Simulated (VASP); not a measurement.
Here is the system:

```
CELL_PARAMETERS angstrom
      0.00000     2.83946     2.83946
      2.83946     0.00000     2.83946
      2.83946     2.83946     0.00000
ATOMIC_POSITIONS crystal
  Na 0.00000 0.00000 0.00000
  Cl 0.50000 0.50000 0.50000
```

Computed with PBE GGA, VASP's PBE PAW potentials (set 64) (plane waves; VASP). Settings: 480 eV cut-off, 8×8×8 Γ-centred mesh, Gaussian smearing of 0.050 eV, potentials Na_pv Cl.

Stress in GPa, positive for a compressed cell; the cube axes lie along x, y and z, and the ions stay on their sites.

```csv
strain,σxx,σyy,σzz
none,0.13,0.13,0.13
"εxx = -0.5 %, εzz = -0.5 %",0.45,0.25,0.45
"εxx = +0.5 %, εyy = +0.5 %",-0.17,-0.17,0.01
"εxx = +0.5 %, εyy = +0.5 %, εzz = +0.5 %",-0.23,-0.23,-0.23
```

Question: Fit C11 and C12 to these rows, and predict the stress for εxx = -4.0 %, εyy = -4.0 %, εzz = -4.0 %.

Answer: Least squares on Δσ_i = −C11 ε_i − C12 (ε_j + ε_k) over all components shown gives C11 = 50 GPa and C12 = 12 GPa, and so σxx, σyy, σzz = 3.05, 3.05, 3.05 GPa. The run gave 4.13, 4.13, 4.13 GPa; the difference holds the non-linear terms and numerical noise.

Left out are shears, moved atoms, failed runs and, from the fit, strains over 2.5 %.

The compound is NaCl in the rock salt structure.
